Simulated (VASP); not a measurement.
Method: LDA (Ceperley-Alder, Perdew-Zunger), VASP's LDA PAW potentials (set 64) (plane waves; VASP).

Input for VASP

**POSCAR**
```
Y(AlSi)2
4.1950
  1.0000000000   0.0000000000   0.0000000000
 -0.5000000000   0.8660255066   0.0000000000
  0.0000000000   0.0000000000   1.5687723480
Si Al Y
2 2 1
direct
  0.3333330000   0.6666670000   0.2599000000
  0.6666670000   0.3333330000   0.7401000000
  0.3333330000   0.6666670000   0.6444000000
  0.6666670000   0.3333330000   0.3556000000
  0.0000000000   0.0000000000   0.0000000000
```

**KPOINTS**
```
Automatic mesh
0
Gamma
7 7 4
0 0 0
```

**INCAR**
```
ALGO  =  Normal
EDIFF  =  1E-6
ENCUT  =  300
ISIF  =  2
ISMEAR  =  0
LASPH  =  .TRUE.
LCHARG  =  .FALSE.
LMAXMIX  =  4
LREAL  =  .FALSE.
LWAVE  =  .FALSE.
NELM  =  100
PREC  =  Accurate
SIGMA  =  0.1
SYSTEM  =  Y(AlSi)2
```

POTCAR, in this order: Si Al Y_sv (LDA.64 set). Program: vasp_std.

Output of the run:

File OSZICAR:
```
       N       E                     dE             d eps       ncg     rms          rms(c)
DAV:   1     0.468907160262E+02    0.46891E+02   -0.80260E+03   896   0.875E+02
DAV:   2    -0.277330687317E+02   -0.74624E+02   -0.73750E+02  1184   0.182E+02
DAV:   3    -0.305608118519E+02   -0.28277E+01   -0.28044E+01  1584   0.304E+01
DAV:   4    -0.305954554469E+02   -0.34644E-01   -0.34605E-01  1248   0.362E+00
DAV:   5    -0.305961292140E+02   -0.67377E-03   -0.67375E-03  1456   0.412E-01    0.243E+01
DAV:   6    -0.293825008324E+02    0.12136E+01   -0.36469E+00  1024   0.823E+00    0.184E+01
DAV:   7    -0.292884011151E+02    0.94100E-01   -0.18708E+00  1376   0.610E+00    0.450E+00
DAV:   8    -0.292509980307E+02    0.37403E-01   -0.29598E-01  1072   0.284E+00    0.757E-01
DAV:   9    -0.292499998420E+02    0.99819E-03   -0.18810E-02  1224   0.750E-01    0.280E-01
DAV:  10    -0.292499261129E+02    0.73729E-04   -0.14935E-03  1240   0.211E-01    0.133E-01
DAV:  11    -0.292498924890E+02    0.33624E-04   -0.29502E-04  1296   0.907E-02    0.542E-02
DAV:  12    -0.292498916934E+02    0.79560E-06   -0.18836E-05  1192   0.220E-02    0.104E-02
DAV:  13    -0.292498919160E+02   -0.22260E-06   -0.26760E-06  1128   0.816E-03
   1 F= -.29249892E+02 E0= -.29242358E+02  d E =-.150676E-01
```

**OUTCAR**
```
------------------------ aborting loop because EDIFF is reached ----------------------------------------
  FORCE on cell =-STRESS in cart. coord.  units (eV):
  Direction    XX          YY          ZZ          XY          YZ          ZX
  --------------------------------------------------------------------------------------
  Total       -2.2013648     -2.2013654     -2.2059638     -0.0000000     -0.0000000      0.0000000
  in kB      -35.1654440    -35.1654524    -35.2389095     -0.0000000     -0.0000000      0.0000000
  external PRESSURE =     -35.1899353 kB  Pullay stress =       0.0000000 kB
  volume of cell :      100.30
      direct lattice vectors                 reciprocal lattice vectors
     4.195000000  0.000000000  0.000000000     0.238379023  0.137628177  0.000000000
    -2.097500000  3.632977000  0.000000000     0.000000000  0.275256353  0.000000000
     0.000000000  0.000000000  6.581000000     0.000000000  0.000000000  0.151952591
  FREE ENERGIE OF THE ION-ELECTRON SYSTEM (eV)
  ---------------------------------------------------
  free  energy   TOTEN  =       -29.2498919160 eV

  energy  without entropy=      -29.2348243218  energy(sigma->0) =      -29.24235812
```
(Selected blocks of OUTCAR.)

File OUTCAR:
```
 val. band max:        6.2511075674   @ k =   0.4286   0.1429   0.2500

 cond. band min:       6.2682780840   @ k =   0.1429   0.0000   0.0000


 Fermi energy:         6.2608661670

 k-point     1 :       0.0000    0.0000    0.0000
  band No.  band energies     occupation
      1     -36.4233      2.00000
      2     -16.6135      2.00000
      3     -16.5381      2.00000
      4     -16.5381      2.00000
      5      -4.8009      2.00000
      6      -2.2586      2.00000
      7       0.5391      2.00000
      8       3.8163      2.00000
      9       3.8163      2.00000
     10       5.6063      2.00000
     11       5.9093      2.00000
     12       5.9094      2.00000
     13       6.7756      0.00000
     14       6.7757      0.00000
     15       6.7840      0.00000
     16       6.9347      0.00000

 k-point     2 :       0.1429    0.0000    0.0000
  band No.  band energies     occupation
      1     -36.4221      2.00000
      2     -16.6087      2.00000
      3     -16.5613      2.00000
      4     -16.5434      2.00000
      5      -4.5884      2.00000
      6      -2.1546      2.00000
      7       0.7826      2.00000
      8       2.6027      2.00000
      9       3.6932      2.00000
     10       4.4275      2.00000
     11       5.1589      2.00000
     12       5.5921      2.00000
     13       6.2683      0.91652
     14       7.2391      0.00000
     15       7.4779      0.00000
     16       7.4794      0.00000

 k-point     3 :       0.2857    0.0000    0.0000
  band No.  band energies     occupation
      1     -36.4195      2.00000
      2     -16.6129      2.00000
      3     -16.5976      2.00000
      4     -16.5552      2.00000
      5      -3.9818      2.00000
      6      -1.9144      2.00000
      7       0.9421      2.00000
      8       1.4645      2.00000
      9       2.8132      2.00000
     10       3.4267      2.00000
     11       4.4303      2.00000
     12       4.5342      2.00000
     13       5.5016      2.00000
...
```

At this cut-off the stress carries a Pulay error, which pulls relaxed volumes low.

The structure comes from a measured Al2YSi2 entry (P-3m1) of the Crystallography Open Database, whose conditions weren't checked. The cell was not relaxed at this level. The electron count is odd and the run is not spin-polarised, which forces a metal.
